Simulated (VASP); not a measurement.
# Zr(0001) in VASP

How does Zr(0001) behave as a surface?

Program: VASP 6.6.1. Level of theory: PBE; plane waves and PAW (Zr_sv). Results are calculated unless marked as measured.

**1. The starting structure**

The cell holds 6 atoms: 6 Zr. Cell: a = 3.230 Å, b = 3.230 Å, c = 30.863 Å, α = 90.0°, β = 90.0°, γ = 60.0°. Vacuum lies along c.

Structure file:

```
Zr
1.0
     3.23000    0.00000    0.00000
     1.61500    2.79726    0.00000
     0.00000    0.00000   30.86348
Zr
6
Cartesian
  3.2300 1.8648 9.0000
  0.0000 0.0000 11.5727
  3.2300 1.8648 14.1454
  0.0000 0.0000 16.7181
  3.2300 1.8648 19.2908
  0.0000 0.0000 21.8635
```

**2. Potential and states of the slab**

A static run writes the electrostatic potential without exchange and correlation (LVHAR), which is flat in the vacuum and gives the level to count from. The dipole correction cancels the field that unlike faces would set up across the vacuum.

Contents of INCAR:

```
SYSTEM = Zr
PREC = Normal
ENCUT = 300
EDIFF = 1E-06
NELM = 120
ISMEAR = -1
SIGMA = 0.1
LREAL = .FALSE.
ALGO = Fast
GGA = PE
NBANDS = 54
LASPH = .TRUE.
LORBIT = 11
LWAVE = .FALSE.
LCHARG = .TRUE.
IDIPOL = 3
LDIPOL = .TRUE.
DIPOL = 0.5 0.5 0.5
LVHAR = .TRUE.
LVACPOTAV = .TRUE.
LELF = .TRUE.
NEDOS = 1500
```

Contents of POSCAR:

```
Zr
1.0
    3.2300000000      0.0000000000      0.0000000000
    1.6150000000      2.7972620542      0.0000000000
    0.0000000000      0.0000000000     30.8634750000
Zr
6
Direct
    0.6666666667      0.6666666667      0.2916068265
    0.0000000000      0.0000000000      0.3749640959
    0.6666666667      0.6666666667      0.4583213653
    0.0000000000      0.0000000000      0.5416786347
    0.6666666667      0.6666666667      0.6250359041
    0.0000000000      0.0000000000      0.7083931735
```

Contents of KPOINTS:

```
Automatic mesh
0
Gamma
18 18 1
0 0 0
```

Potentials, in the order of the species: Zr_sv (PBE family, release 64).

Run with:

```
$ mpirun -np 2 vasp_std
```

The log of the run:

```text
[banner, memory and clock lines left out]
running    2 mpi-ranks, on    1 nodes
 distrk:  each k-point on    2 cores,    1 groups
 distr:  one band on    1 cores,    2 groups

 POSCAR found type information on POSCAR Zr
 POSCAR found :  1 types and       6 ions
 LDA part: xc-table for (Slater+PW92), standard interpolation
 POSCAR, INCAR and KPOINTS ok, starting setup
 FFT: planning ... GRIDC
 FFT: planning ... GRID_SOFT
 FFT: planning ... GRID
 WAVECAR not read
 entering main loop
       N       E                     dE             d eps       ncg     rms          rms(c)
DAV:   1     0.469153226245E+03    0.46915E+03   -0.30829E+04  5100   0.831E+02
DAV:   2     0.275716214674E+01   -0.46640E+03   -0.45028E+03  4656   0.297E+02
DAV:   3    -0.463686567853E+02   -0.49126E+02   -0.48065E+02  6266   0.553E+01
DAV:   4    -0.529349905176E+02   -0.65663E+01   -0.65334E+01  6632   0.224E+01
DAV:   5    -0.535680068351E+02   -0.63302E+00   -0.63285E+00  5924   0.506E+00    0.243E+01
RMM:   6    -0.896453196215E+02   -0.36077E+02   -0.35735E+01  5596   0.120E+01    0.232E+01
RMM:   7    -0.700012896596E+02    0.19644E+02   -0.16730E+01  5257   0.923E+00    0.182E+01
RMM:   8    -0.537494955780E+02    0.16252E+02   -0.54147E+00  5270   0.577E+00    0.108E+01
RMM:   9    -0.497281859274E+02    0.40213E+01   -0.11908E+00  4816   0.345E+00    0.640E+00
RMM:  10    -0.496690337714E+02    0.59152E-01   -0.30111E-01  6416   0.126E+00    0.531E+00
RMM:  11    -0.495581485367E+02    0.11089E+00   -0.75377E-02  6500   0.790E-01    0.439E+00
RMM:  12    -0.493190081373E+02    0.23914E+00   -0.52786E-01  6518   0.256E+00    0.452E-01
RMM:  13    -0.493230640215E+02   -0.40559E-02   -0.56666E-02  6775   0.700E-01    0.405E-01
RMM:  14    -0.493229943249E+02    0.69697E-04   -0.17207E-02  6643   0.471E-01    0.124E-01
RMM:  15    -0.493240514994E+02   -0.10572E-02   -0.82959E-03  7414   0.257E-01    0.882E-02
RMM:  16    -0.493242109977E+02   -0.15950E-03   -0.29190E-03  7503   0.163E-01    0.532E-02
RMM:  17    -0.493244133596E+02   -0.20236E-03   -0.15878E-03  7253   0.126E-01    0.582E-02
RMM:  18    -0.493246062279E+02   -0.19287E-03   -0.96420E-04  7399   0.898E-02    0.357E-02
RMM:  19    -0.493246675967E+02   -0.61369E-04   -0.54297E-04  7288   0.672E-02    0.159E-02
RMM:  20    -0.493247392748E+02   -0.71678E-04   -0.31554E-04  7057   0.518E-02    0.198E-02
WARNING in EDDRMM: call to ZHEGV failed, returncode =   6  3      9
RMM:  21    -0.493247864207E+02   -0.47146E-04   -0.21165E-04  7125   0.446E-02    0.428E-03
WARNING in EDDRMM: call to ZHEGV failed, returncode =   8  4     10
RMM:  22    -0.493248232807E+02   -0.36860E-04   -0.13973E-04  7032   0.339E-02    0.514E-03
WARNING in EDDRMM: call to ZHEGV failed, returncode =   6  3     23
RMM:  23    -0.493248366910E+02   -0.13410E-04   -0.85968E-05  6710   0.267E-02    0.344E-03
WARNING in EDDRMM: call to ZHEGV failed, returncode =   6  3     11
RMM:  24    -0.493248469255E+02   -0.10234E-04   -0.55432E-05  6382   0.209E-02    0.356E-03
WARNING in EDDRMM: call to ZHEGV failed, returncode =   6  3     14
WARNING in EDDRMM: call to ZHEGV failed, returncode =   8  4      9
WARNING in EDDRMM: call to ZHEGV failed, returncode =   8  4      7
WARNING in EDDRMM: call to ZHEGV failed, returncode =   6  3     10
RMM:  25    -0.493248552779E+02   -0.83524E-05   -0.36413E-05  6116   0.172E-02    0.181E-03
WARNING in EDDRMM: call to ZHEGV failed, returncode =   8  4     10
WARNING in EDDRMM: call to ZHEGV failed, returncode =   6  3     23
WARNING in EDDRMM: call to ZHEGV failed, returncode =   8  4      5
RMM:  26    -0.493248596929E+02   -0.44150E-05   -0.25063E-05  5254   0.139E-02    0.105E-03
WARNING in EDDRMM: call to ZHEGV failed, returncode =   8  4      6
WARNING in EDDRMM: call to ZHEGV failed, returncode =   6  3     15
RMM:  27    -0.493248628938E+02   -0.32009E-05   -0.18418E-05  4968   0.116E-02    0.901E-04
WARNING in EDDRMM: call to ZHEGV failed, returncode =   6  3      4
RMM:  28    -0.493248646099E+02   -0.17161E-05   -0.12634E-05  4327   0.958E-03    0.964E-04
RMM:  29    -0.493248652448E+02   -0.63490E-06   -0.92925E-06  4061   0.808E-03
|                                                                             |
|           W    W    AA    RRRRR   N    N  II  N    N   GGGG   !!!           |
|           W    W   A  A   R    R  NN   N  II  NN   N  G    G  !!!           |
|           W    W  A    A  R    R  N N  N  II  N N  N  G       !!!           |
|           W WW W  AAAAAA  RRRRR   N  N N  II  N  N N  G  GGG   !            |
|           WW  WW  A    A  R   R   N   NN  II  N   NN  G    G                |
|           W    W  A    A  R    R  N    N  II  N    N   GGGG   !!!           |
|                                                                             |
|     Did not find any points to average over, which means that no vacuum     |
|     field-free region was found. Please increase the size of  your cell     |
|     in the dimension of the dipole correction to obtain accurate            |
|     workfunction values.                                                    |
|                                                                             |

   1 F= -.49324865E+02 E0= -.49176177E+02  d E =-.297377E+00
```

Wall time 2.9 min (2 MPI ranks of AMD EPYC 7R43, shared host); peak memory 0.35 GiB; 5.7 min of CPU time.

The logs omit lines about the potential files and the build; timing stands in the text.

OUTCAR, selected parts (step 2):

```text
ion  position               nearest neighbor table
   1  0.667  0.667  0.292-   2 3.18   2 3.18   2 3.18
   2  0.000  0.000  0.375-   1 3.18   3 3.18   1 3.18   3 3.18   1 3.18   3 3.18
   3  0.667  0.667  0.458-   4 3.18   2 3.18   4 3.18   2 3.18   4 3.18   2 3.18
   4  0.000  0.000  0.542-   3 3.18   5 3.18   3 3.18   5 3.18   3 3.18   5 3.18
   5  0.667  0.667  0.625-   6 3.18   4 3.18   6 3.18   4 3.18   6 3.18   4 3.18
   6  0.000  0.000  0.708-   5 3.18   5 3.18   5 3.18

  LATTYP: Found a hexagonal cell.
 ALAT       =     3.2300000000
 C/A-ratio  =     9.5552554180

 Subroutine GETGRP returns: Found 12 space group operations
 (whereof  6 operations were pure point group operations)

The static configuration has the point symmetry C_3v.
 The point group associated with its full space group is D_3d.

 Found     37 irreducible k-points:

   k-points           NKPTS =     37   k-points in BZ     NKDIM =     37   number of bands    NBANDS=     54

   dimension x,y,z NGX =    14 NGY =   14 NGZ =  140
   dimension x,y,z NGXF=    28 NGYF=   28 NGZF=  280

   ENCUT  =  300.0 eV  22.05 Ry    4.70 a.u.   4.56  4.56 43.59*2*pi/ulx,y,z

   NELECT =      72.0000    total number of electrons

 k-points in reciprocal lattice and weights: Automatic mesh
   0.00000000  0.00000000  0.00000000       0.003
   0.05555556  0.00000000  0.00000000       0.019
   0.11111111  0.00000000  0.00000000       0.019
   0.16666667  0.00000000  0.00000000       0.019
   0.22222222  0.00000000  0.00000000       0.019
   0.27777778  0.00000000  0.00000000       0.019
   0.33333333  0.00000000  0.00000000       0.019
   0.38888889  0.00000000  0.00000000       0.019
   0.44444444  0.00000000  0.00000000       0.019
[...]
-0.38888889  0.27777778  0.00000000       0.037
  -0.33333333  0.33333333  0.00000000       0.006

 dipolmoment           0.000000      0.000000     -0.000004 electrons x Angstroem

 average (electrostatic) potential at core
       1 -81.3883       2 -81.0237       3 -81.0375       4 -81.0375       5 -81.0238
       6 -81.3883

 E-fermi :   2.5030

 k-point     1 :       0.0000    0.0000    0.0000
  band No.  band energies     occupation
    ...
     28      -1.0559      2.00000
     29      -0.6203      2.00000
     30      -0.4822      2.00000
     31       2.3854      1.52843
     32       2.4724      1.15202
     33       2.7504      0.15543
     34       3.0074      0.01281
     35       3.1786      0.00233
     36       3.2767      0.00087
     37       3.2767      0.00087
    ...

 k-point     2 :       0.0556    0.0000    0.0000
  band No.  band energies     occupation
    ...
     28      -0.9728      2.00000
     29      -0.5349      2.00000
     30      -0.4000      2.00000
     31       2.3518      1.63896
     32       2.4539      1.24083
     33       2.6576      0.35135
     34       2.9034      0.03585
     35       3.1061      0.00480
     36       3.1368      0.00353
     37       3.2109      0.00168
    ...

 k-point     3 :       0.1111    0.0000    0.0000
  band No.  band energies     occupation
    ...
     29      -0.2915      2.00000
     30      -0.1670      2.00000
     31       2.2117      1.89698
     32       2.2674      1.82691
     33       2.5457      0.78966
     34       2.6404      0.40422
     35       2.8050      0.09312
     36       2.9129      0.03264
     37       2.9436      0.02411
     38       3.0844      0.00595
    ...

  Total       -2.5238730     -2.5238730     -1.8148403      0.0000000     -0.0000000      0.0000000
  in kB      -14.5009877    -14.5009877    -10.4272188      0.0000000     -0.0000000      0.0000000
  external PRESSURE =     -13.1430648 kB  Pullay stress =       0.0000000 kB

  energy-cutoff  :      300.00
  volume of cell :      278.86
      direct lattice vectors                 reciprocal lattice vectors
     3.230000000  0.000000000  0.000000000     0.309597523 -0.178746213  0.000000000
     1.615000000  2.797262054  0.000000000     0.000000000  0.357492427  0.000000000
     0.000000000  0.000000000 30.863475000     0.000000000  0.000000000  0.032400759

 POSITION                                       TOTAL-FORCE (eV/Angst)
 -----------------------------------------------------------------------------------
      3.23000      1.86484      9.00000        -0.000000      0.000000      0.405425
      0.00000      0.00000     11.57269        -0.000000      0.000000     -0.535859
      3.23000      1.86484     14.14539        -0.000000     -0.000000     -0.009488
      0.00000      0.00000     16.71809        -0.000000     -0.000000      0.009488
      3.23000      1.86484     19.29078         0.000000     -0.000000      0.535859
      0.00000      0.00000     21.86348         0.000000     -0.000000     -0.405425
 -----------------------------------------------------------------------------------
    total drift:                               -0.000001     -0.000001     -0.000348

  FREE ENERGIE OF THE ION-ELECTRON SYSTEM (eV)
  ---------------------------------------------------
  free  energy   TOTEN  =       -49.3248652448 eV

  energy  without entropy=      -49.0274880899  energy(sigma->0) =      -49.17617667

 vacuum level on the upper side and lower side of the slab         6.698         6.698

 total charge
# of ion       s       p       d       tot
------------------------------------------
    1        2.232   5.926   1.612   9.771
    2        2.227   5.957   1.622   9.805
    3        2.230   5.954   1.636   9.820
    4        2.230   5.954   1.636   9.820
    5        2.227   5.957   1.622   9.805
    6        2.232   5.926   1.612   9.771
--------------------------------------------------
tot         13.378  35.675   9.740  58.792

[... 3 further parts left out ...]
```

Numbers from this step:

```yaml
electronic_cycles: 29
electrons: 72
free_energy_toten: -49.32 eV
energy_at_zero_smearing: -49.18 eV
fermi_energy: 2.503 eV
labelled_metallic_from_the_levels_on_this_mesh: yes
dos_at_the_fermi_level: 8.817 states/eV/cell
dipole_moment: 0, 0, -4.00e-6 e·Å
vacuum_levels: 6.698, 6.698 eV
work_functions_of_the_upper_and_lower_face: 4.195, 4.195 eV
```

The density of states has structure finer than the step of the table below, so its rows give means over 1 eV, whole bins alone (the curve runs from -12.0 to 7.96 eV). Peaks (eV: height): total -2.1: 7.92, -0.9: 9.88, 0.9: 11.2, 4.4: 5.23; Zr s -2.6: 0.637; Zr p -0.7: 0.335, 0.3: 0.401; Zr d -0.9: 4.92, 0.9: 6.53, 4.4: 4.18.

Means over bins of 0.080 eV. The density of states by energy, zero at the Fermi level; means over each step; values in states/eV/cell:

| energy (eV) | total | Zr s | Zr p | Zr d |
| --- | --- | --- | --- | --- |
| -7 | 0 | 0 | 0 | 0 |
| -6 | 0.00866 | 0.00250 | 1.5e-5 | 0 |
| -5 | 0.356 | 0.0985 | 0.00591 | 0.00165 |
| -4 | 0.972 | 0.236 | 0.0324 | 0.0346 |
| -3 | 3.51 | 0.507 | 0.102 | 0.846 |
| -2 | 7.05 | 0.431 | 0.179 | 2.88 |
| -1 | 8.32 | 0.139 | 0.276 | 4.11 |
| 0 | 8.97 | 0.0783 | 0.317 | 4.57 |
| 1 | 10.5 | 0.0747 | 0.353 | 6.15 |
| 2 | 6.92 | 0.0240 | 0.135 | 4.59 |
| 3 | 5.86 | 0.0270 | 0.0897 | 4.08 |
| 4 | 4.49 | 0.0230 | 0.0542 | 3.47 |
| 5 | 3.00 | 0.0116 | 0.0275 | 2.49 |
| 6 | 0.0157 | 1.6e-5 | 7.4e-5 | 0.0134 |
| 7 | 0 | 0 | 0 | 0 |

The planar average of the electrostatic potential oscillates, so the rows of the table below give means over windows of 2.59 Å about each position, cut where the curve ends. Its maxima inside the range that stand out by 2 % of the span (Å: eV): 10.3: -0.0685, 12.9: -0.271, 15.4: -0.354, 18.0: -0.271, 20.6: -0.0686. Its minima: 9.0: -18.4, 11.6: -18.3, 14.1: -18.2, 16.8: -18.2, 19.3: -18.3, 21.8: -18.4.

Zero at the Fermi level. Planar average of the electrostatic potential against height; means over each step:

| height (Å) | planar average of the electrostatic potential (eV) |
| --- | --- |
| 1.29 | 4.20 |
| 3.88 | 4.19 |
| 6.47 | 3.47 |
| 9.06 | -8.99 |
| 11.65 | -8.87 |
| 14.24 | -8.93 |
| 16.84 | -8.92 |
| 19.42 | -8.86 |
| 22.02 | -8.89 |
| 24.60 | 3.73 |
| 27.20 | 4.20 |
| 29.78 | 4.20 |

Density of states in the PAW spheres, an atom over height of the layer and energy from the Fermi level.

Values in states/eV, 22 rows by 6 columns, each cell a mean:
```
1.29 0.85 0.95 0.95 0.85 1.29
1.15 0.61 0.70 0.70 0.61 1.15
0.82 0.57 0.60 0.60 0.57 0.82
0.85 0.87 0.89 0.89 0.87 0.85
0.73 0.72 0.68 0.68 0.72 0.73
0.53 0.55 0.54 0.54 0.55 0.53
0.54 0.69 0.65 0.65 0.69 0.54
0.46 0.61 0.58 0.58 0.61 0.46
0.25 0.40 0.45 0.45 0.40 0.25
0.13 0.18 0.22 0.22 0.18 0.13
0.07 0.08 0.09 0.09 0.08 0.07
0.05 0.06 0.06 0.06 0.06 0.05
0.03 0.04 0.04 0.04 0.04 0.03
0.02 0.03 0.03 0.03 0.03 0.02
0.01 0.02 0.02 0.02 0.02 0.01
0.00 0.00 0.01 0.01 0.00 0.00
0.00 0.00 0.00 0.00 0.00 0.00
0.00 0.00 0.00 0.00 0.00 0.00
0.00 0.00 0.00 0.00 0.00 0.00
0.00 0.00 0.00 0.00 0.00 0.00
0.00 0.00 0.00 0.00 0.00 0.00
0.00 0.00 0.00 0.00 0.00 0.00
```
Columns: height of the layer (Å) from 9 to 21.9; rows upwards: energy from the Fermi level (eV) from -7.9 to 0.5.

Force by atom:

| atom | x (eV/Å) | y (eV/Å) | z (eV/Å) | size |
| --- | --- | --- | --- | --- |
| Zr1 | 0.000 | 0.000 | 0.405 | 0.405 |
| Zr2 | 0.000 | 0.000 | -0.536 | 0.536 |
| Zr3 | 0.000 | 0.000 | -0.009 | 0.009 |
| Zr4 | 0.000 | 0.000 | 0.009 | 0.009 |
| Zr5 | 0.000 | 0.000 | 0.536 | 0.536 |
| Zr6 | 0.000 | 0.000 | -0.405 | 0.405 |

Electrostatic potential energy in the ca plane at fractional y = 0.000, with atoms of Zr within 0.2 Å of it. With pseudopotentials it is smooth inside the atoms' cores, unlike the true potential.

Ten even steps from '0' (-62 eV) to '9' (7 eV), each cell a mean:
```
30003799999998410027999999985100168999999999
64236899999999742358999999997533589999999999
98788999877899987789998778999877899999999999
99999998766899999999987668999999999999999999
99899998767899998899997668999988999999999999
86568999888999865678998889998755789999999999
52114899999998621147999999996311378999999999
30002799999998400026999999985100158999999999
```
Columns run along c (16.0 Å, from fractional 0.35 to 0.87 of the cell; values clipped at the 3rd and 97th percentile), rows up along a (3.2 Å). Atoms in or near the plane, at fractional coordinates: Zr at (0.37, 0.00), Zr at (0.54, 0.00), Zr at (0.71, 0.00).

ELF in the ca plane at fractional y = 0.000, with atoms of Zr within 0.2 Å of it. It is the smooth field of the valence electrons, not physical close to the nuclei.

Values, 5 rows by 16 columns, each cell a mean:
```
0.69 0.56 0.38 0.45 0.37 0.59 0.66 0.34 0.44 0.48 0.47 0.75 0.19 0.08 0.10 0.02
0.26 0.24 0.23 0.22 0.23 0.24 0.26 0.24 0.21 0.23 0.26 0.28 0.23 0.19 0.06 0.03
0.26 0.29 0.23 0.32 0.23 0.29 0.27 0.27 0.31 0.21 0.34 0.23 0.39 0.27 0.11 0.10
0.39 0.32 0.26 0.22 0.25 0.33 0.38 0.25 0.22 0.29 0.29 0.45 0.16 0.14 0.08 0.05
0.75 0.64 0.44 0.60 0.43 0.66 0.72 0.40 0.59 0.56 0.54 0.79 0.23 0.06 0.05 0.03
```
Columns run along c (16.0 Å, from fractional 0.35 to 0.87 of the cell), rows up along a (3.2 Å). Atoms in or near the plane, at fractional coordinates: Zr at (0.37, 0.00), Zr at (0.54, 0.00), Zr at (0.71, 0.00).

Valence density in the ca plane at fractional y = 0.000, with atoms of Zr within 0.2 Å of it. It is the smooth field of the valence electrons, not physical close to the nuclei.

Ten even steps from '0' (0.0 e/Å³) to '9' (5.7 e/Å³), each cell a mean:
```
26862000000000158731000000001488410000000000
12321000000000023310000000000133100000000000
00000000000000000000000000000000000000000000
00000000010000000000000110000000000000000000
00000000010000000000000000000000000000000000
01110000000000011100000000000011000000000000
14641000000000136520000000000355300000000000
37983000000000269841000000001599510000000000
```
Columns run along c (16.0 Å, from fractional 0.35 to 0.87 of the cell), rows up along a (3.2 Å). Atoms in or near the plane, at fractional coordinates: Zr at (0.37, 0.00), Zr at (0.54, 0.00), Zr at (0.71, 0.00).

Only the dipole across the slab is computed (IDIPOL = 3); zeros along the plane are no results.

The density of states holds every band computed, so its fall toward the upper end of the range is no gap.

The map of layer states is cut here 0.5 eV above the Fermi level, so it leaves out the states above that.

The vacuum level lies 4.20 eV above the Fermi level at the upper face; both faces agree, as the slab has next to no dipole.

The program found no field-free point at its default tolerance, but its printed level agrees with the flat part of the planar average.

On this mesh the fine structure of the density of states is sampling noise, and high empty states may be cut by the number of bands.

(Continued in part 2 of 4.)

[Lines on the potential files, build, host, timing and source positions are cut from VASP's logs without a mark.]

[Logs are printed without paths, hosts, clocks, repeated set-up lines and the standing remarks that a program may print on its own settings, such as how far it seeks lower states.]

[Hosts, paths, dates, database ids (printed as entryN), source tags and the programs' standing remarks are cut or masked in the printed files.]

[In band tables of VASP the shares of atoms and orbitals are scaled to a sum of 1 inside the atoms' spheres.]

[Runs that stopped without an error message from VASP are left out.]
